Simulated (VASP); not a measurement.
# LaCuTe2 with PBE: from relaxation to properties, part 2 of 7

Aim: relax LaCuTe2, then compute properties on the relaxed cell. The cell is invented: it takes the structure of a Materials Project entry for LuCuTe2 (space group 164 there), with some of its atoms replaced by other elements, volume scaled by an estimate. It may not be a known or stable phase.

VASP 6.6.1, plane waves and PAW; the level of theory is named at each step.

So far, gap on the k-mesh (eV): step 2 (rough relaxation of the start cell) 0.548. The relaxed cell has a = 4.369, c = 6.961 Å (conventional setting).

### 3. Relaxing cell and atoms (PBE)

Level of this step: PBE; plane waves and PAW (La, Te, Cu); invented cell (VASP).

Properties are meant for the cell that this level of theory prefers, so cell and atoms are relaxed first (ISIF = 3) until forces and stress are small; EDIFFG sets the threshold.

File INCAR:

```
SYSTEM = LaCuTe2
PREC = Accurate
ENCUT = 400
EDIFF = 1E-06
NELM = 100
ISMEAR = -1
SIGMA = 0.05
LREAL = .FALSE.
ALGO = Normal
GGA = PE
NBANDS = 23
LORBIT = 11
LWAVE = .FALSE.
LCHARG = .FALSE.
KPAR = 2
IBRION = 2
NSW = 60
ISIF = 3
EDIFFG = -0.01
```

File POSCAR:

```
LaCuTe2
1.0
    4.3689047468      0.0000000044      0.0000000000
   -2.1844518655      3.7835824576      0.0000000000
    0.0000000000      0.0000000000      6.9612559038
La Te Cu
1 2 1
Direct
    0.0000000000      0.0000000000      0.0000000000
    0.3333333300      0.6666666700      0.2881155212
    0.6666666700      0.3333333300      0.7118844788
    0.0000000000      0.0000000000      0.5000000000
```

File KPOINTS:

```
Automatic mesh
0
Gamma
6 6 4
0 0 0
```

PAW data sets: La, Te and Cu (PBE family, release 64).

Command:

```sh
$ mpirun -np 2 vasp_std
```

Log:

```text
[... set-up lines as in an earlier step ...]
 entering main loop
       N       E                     dE             d eps       ncg     rms          rms(c)
DAV:   1     0.249946216572E+03    0.24995E+03   -0.10774E+04  1112   0.147E+03
DAV:   2     0.206015336456E+02   -0.22934E+03   -0.21684E+03  1312   0.277E+02
DAV:   3    -0.169626875046E+02   -0.37564E+02   -0.35629E+02  1675   0.124E+02
DAV:   4    -0.198740879856E+02   -0.29114E+01   -0.28368E+01  2040   0.344E+01
DAV:   5    -0.200735068880E+02   -0.19942E+00   -0.19629E+00  1782   0.835E+00    0.172E+01
DAV:   6    -0.276764875410E+02   -0.76030E+01   -0.17905E+02  1808   0.245E+02    0.170E+01
DAV:   7    -0.201279991795E+02    0.75485E+01   -0.33242E+01  1520   0.962E+01    0.901E+00
DAV:   8    -0.189063028394E+02    0.12217E+01   -0.50605E+00  1848   0.287E+01    0.519E+00
DAV:   9    -0.184099649727E+02    0.49634E+00   -0.15235E+00  1969   0.236E+01    0.302E+00
DAV:  10    -0.184309718766E+02   -0.21007E-01   -0.27968E+00  1881   0.374E+01    0.306E+00
DAV:  11    -0.183417273709E+02    0.89245E-01   -0.17661E+00  1906   0.267E+01    0.174E+00
DAV:  12    -0.183360606175E+02    0.56668E-02   -0.13864E-01  1984   0.556E+00    0.101E+00
DAV:  13    -0.183375838674E+02   -0.15232E-02   -0.91020E-03  1955   0.899E-01    0.103E+00
DAV:  14    -0.183335104016E+02    0.40735E-02   -0.45286E-02  2040   0.432E+00    0.351E-01
DAV:  15    -0.183339005071E+02   -0.39011E-03   -0.78094E-03  1837   0.106E+00    0.264E-01
DAV:  16    -0.183327598647E+02    0.11406E-02   -0.47160E-03  2002   0.133E+00    0.135E-01
DAV:  17    -0.183327003872E+02    0.59478E-04   -0.78803E-04  1757   0.140E-01    0.689E-02
DAV:  18    -0.183326833635E+02    0.17024E-04   -0.93835E-05  2154   0.663E-02    0.567E-02
DAV:  19    -0.183326733435E+02    0.10020E-04   -0.39851E-05  1960   0.479E-02    0.383E-02
DAV:  20    -0.183326729670E+02    0.37642E-06   -0.95958E-06  1761   0.509E-02
   1 F= -.18332673E+02 E0= -.18332242E+02  d E =-.183327E+02
 curvature:   0.00 expect dE= 0.000E+00 dE for cont linesearch  0.000E+00
 trial: gam= 0.00000 g(F)=  0.202E-04 g(S)=  0.305E-02 ort = 0.000E+00 (trialstep = 0.100E+01)
 search vector abs. value=  0.307E-02
 bond charge predicted
       N       E                     dE             d eps       ncg     rms          rms(c)
DAV:   1    -0.183729261571E+02   -0.40253E-01   -0.79445E-01  1443   0.158E+01    0.160E+00
DAV:   2    -0.183650744346E+02    0.78517E-02   -0.63515E-01  1564   0.204E+01    0.104E+00
DAV:   3    -0.183335143833E+02    0.31560E-01   -0.17015E-01  1692   0.122E+01    0.257E-01
DAV:   4    -0.183339466187E+02   -0.43224E-03   -0.32766E-02  1896   0.217E+00    0.290E-01
DAV:   5    -0.183325529040E+02    0.13937E-02   -0.96231E-03  1866   0.231E+00    0.860E-02
DAV:   6    -0.183326108953E+02   -0.57991E-04   -0.67371E-04  1787   0.272E-01    0.570E-02
DAV:   7    -0.183325985123E+02    0.12383E-04   -0.69954E-05  2139   0.127E-01    0.242E-02
DAV:   8    -0.183326031180E+02   -0.46057E-05   -0.19660E-05  1867   0.737E-02    0.944E-03
DAV:   9    -0.183326015122E+02    0.16058E-05   -0.23649E-06  1309   0.290E-02    0.674E-03
DAV:  10    -0.183326003983E+02    0.11139E-05   -0.53026E-06  1584   0.436E-02    0.239E-03
DAV:  11    -0.183326004076E+02   -0.92587E-08   -0.82255E-07   986   0.111E-02
   2 F= -.18332600E+02 E0= -.18332117E+02  d E =0.725595E-04
[...]
3 F= -.18333144E+02 E0= -.18332694E+02  d E =-.471236E-03
[...]
4 F= -.18333142E+02 E0= -.18332692E+02  d E =-.469500E-03
 curvature:  -0.22 expect dE=-0.163E-04 dE for cont linesearch -0.175E-11
 trial: gam= 0.02468 g(F)=  0.479E-06 g(S)=  0.751E-04 ort =-0.158E-06 (trialstep = 0.885E+00)
 search vector abs. value=  0.774E-04
 bond charge predicted
       N       E                     dE             d eps       ncg     rms          rms(c)
DAV:   1    -0.183332287972E+02   -0.86220E-04   -0.41112E-03  1391   0.992E-01    0.581E-02
DAV:   2    -0.183332269653E+02    0.18318E-05   -0.58981E-04  1765   0.332E-01    0.381E-02
DAV:   3    -0.183332033001E+02    0.23665E-04   -0.10359E-04  1842   0.257E-01    0.223E-02
DAV:   4    -0.183331956384E+02    0.76617E-05   -0.56349E-05  1944   0.190E-01    0.512E-03
DAV:   5    -0.183331955518E+02    0.86623E-07   -0.56069E-06  1355   0.252E-02
   5 F= -.18333196E+02 E0= -.18332737E+02  d E =-.530844E-04
 trial-energy change:   -0.000053  1 .order   -0.000050   -0.000067   -0.000033
 step:   1.7713(harm=  1.7713)  dis= 0.00016  next Energy=   -18.333209 (dE=-0.669E-04)
 reached required accuracy - stopping structural energy minimisation
```

The job ended after 37 s (2 MPI ranks of Intel Xeon 6975P-C (Granite Rapids), shared host; peak memory 0.45 GiB).

From OUTCAR (step 3):

```text
  LATTYP: Found a hexagonal cell.
 ALAT       =     4.3689047468
 C/A-ratio  =     1.5933640826

The static configuration has the point symmetry D_3d.

 Found     24 irreducible k-points:

   k-points           NKPTS =     24   k-points in BZ     NKDIM =     24   number of bands    NBANDS=     23

   dimension x,y,z NGX =    28 NGY =   28 NGZ =   48
   dimension x,y,z NGXF=    56 NGYF=   56 NGZF=   96

   ENCUT  =  400.0 eV  29.40 Ry    5.42 a.u.   7.12  7.12 11.35*2*pi/ulx,y,z

   NELECT =      34.0000    total number of electrons

 E-fermi :   6.7549

 k-point     1 :       0.0000    0.0000    0.0000
  band No.  band energies     occupation
    ...
     13       5.7360      2.00000
     14       5.7360      2.00000
     15       5.8798      2.00000
     16       5.8798      2.00000
     17       6.1548      1.99999
     18       8.4369      0.00000
     19       8.5083      0.00000
     20       8.7054      0.00000
     21       8.7057      0.00000
     22       8.7187      0.00000
    ...

 k-point     2 :       0.1667   -0.0000    0.0000
  band No.  band energies     occupation
    ...
     13       4.9666      2.00000
     14       5.1511      2.00000
     15       5.4991      2.00000
     16       5.9232      2.00000
     17       6.3709      1.99908
     18       7.8843      0.00000
     19       8.3942      0.00000
     20       8.5687      0.00000
     21       8.6773      0.00000
     22       8.7264      0.00000
    ...

  Total       -0.0210559     -0.0210559      0.0260367     -0.0000000      0.0000000      0.0000000
  in kB       -0.2944936     -0.2944936      0.3641564     -0.0000000      0.0000000      0.0000000
  external PRESSURE =      -0.0749436 kB  Pullay stress =       0.0000000 kB

  energy-cutoff  :      400.00
  volume of cell :      114.55
      direct lattice vectors                 reciprocal lattice vectors
     4.360252300  0.000000003 -0.000000000     0.229344527  0.132412095  0.000000000
    -2.180125644  3.776089219  0.000000000    -0.000000000  0.264824251 -0.000000000
    -0.000000000  0.000000000  6.957525892     0.000000000 -0.000000000  0.143729253

 POSITION                                       TOTAL-FORCE (eV/Angst)
 -----------------------------------------------------------------------------------
     -0.00000      0.00000      6.95753        -0.000000     -0.000000      0.000000
      0.00000      2.51739      2.00435        -0.000000      0.000000      0.002320
      2.18013      1.25870      4.95317         0.000000     -0.000000     -0.002320
     -0.00000      0.00000      3.47876        -0.000000      0.000000      0.000000
 -----------------------------------------------------------------------------------
    total drift:                               -0.000000     -0.000000      0.000000

  FREE ENERGIE OF THE ION-ELECTRON SYSTEM (eV)
  ---------------------------------------------------
  free  energy   TOTEN  =       -18.3331955518 eV

  energy  without entropy=      -18.3322774649  energy(sigma->0) =      -18.33273651

 total charge
# of ion       s       p       d       f       tot
--------------------------------------------------
    1        2.015   5.655   0.677   0.158   8.504
    2        1.358   2.040   0.028   0.000   3.426
    3        1.358   2.040   0.028   0.000   3.426
    4        0.304   0.207   9.279   0.000   9.790
--------------------------------------------------
tot          5.034   9.942  10.012   0.158  25.146

[... 2 parts as in an earlier step ...]

[... 7 further parts left out ...]
```

CONTCAR:

```
LaCuTe2
   1.00000000000000
     4.3602522996295443    0.0000000032219748   -0.0000000000000000
    -2.1801256439333012    3.7760892193580342    0.0000000000000000
    -0.0000000000000000    0.0000000000000000    6.9575258921079826
  La              Te              Cu
     1     2     1
Direct
     0.0000000000000000    0.0000000000000000    1.0000000000000000
     0.3333333300000021    0.6666666699999979    0.2880843361235986
     0.6666666699999979    0.3333333300000021    0.7119156638764014
     0.0000000000000000    0.0000000000000000    0.5000000000000000
```

The steps of the relaxation:

| step | energy less that of the first step (eV) | largest force (eV/Å) | pressure (GPa) | volume (Å³) |
| --- | --- | --- | --- | --- |
| 1 | 0.0000 | 0.0145 | -0.40 | 115.07 |
| 2 | 0.0001 | 0.0250 | 0.29 | 113.88 |
| 3 | -0.0005 | 0.0028 | 0.01 | 114.55 |
| 4 | -0.0005 | 0.0022 | 0.01 | 114.56 |
| 5 | -0.0005 | 0.0023 | -0.01 | 114.55 |

| conventional cell, symmetrised | before | after | change |
| --- | --- | --- | --- |
| a (Å) | 4.369 | 4.360 | -0.2 % |
| b (Å) | 4.369 | 4.360 | -0.2 % |
| c (Å) | 6.961 | 6.958 | -0.1 % |
| volume (Å³/atom) | 28.77 | 28.64 | -0.4 % |

Final coordinates:

```xyz
4
Lattice="4.3603 0.0000 0.0000 -2.1801 3.7761 0.0000 0.0000 0.0000 6.9575" Properties=species:S:1:pos:R:3 pbc="T T T"
La    0.0000    0.0000    0.0000
Te    0.0000    2.5174    2.0044
Te    2.1801    1.2587    4.9532
Cu    0.0000    0.0000    3.4788
```

Numbers from this step:

* irreducible k-points: 24
* free energy (TOTEN): -18.33 eV
* energy at zero smearing: -18.33 eV
* Fermi energy: 6.755 eV
* pressure: -0.007494 GPa
* valence top at k: 0, 0, 0.5
* conduction bottom at k: 0.5, 0, 0.5
* least direct gap at k: 0.5, 0, 0.5
* SCF cycles over all ionic steps: 48
* gap on the k-mesh: 0.4076 eV
* least direct gap on the k-mesh: 0.4278 eV

It ends with a largest force of 0.002 eV/Å and a pressure of -0.01 GPa.

(Part 2 of 7 ends here.)

[Lines on the potential files, build, host, timing and source positions are cut from VASP's logs without a mark.]

[Logs are printed without paths, hosts, clocks, repeated set-up lines and the standing remarks that a program may print on its own settings, such as how far it seeks lower states.]

[Hosts, paths, dates, database ids (printed as entryN), source tags and the programs' standing remarks are cut or masked in the printed files.]

[A measured line is paired with the nearest computed mode of its activity, which favours agreement.]

[In band tables of VASP the shares of atoms and orbitals are scaled to a sum of 1 inside the atoms' spheres.]
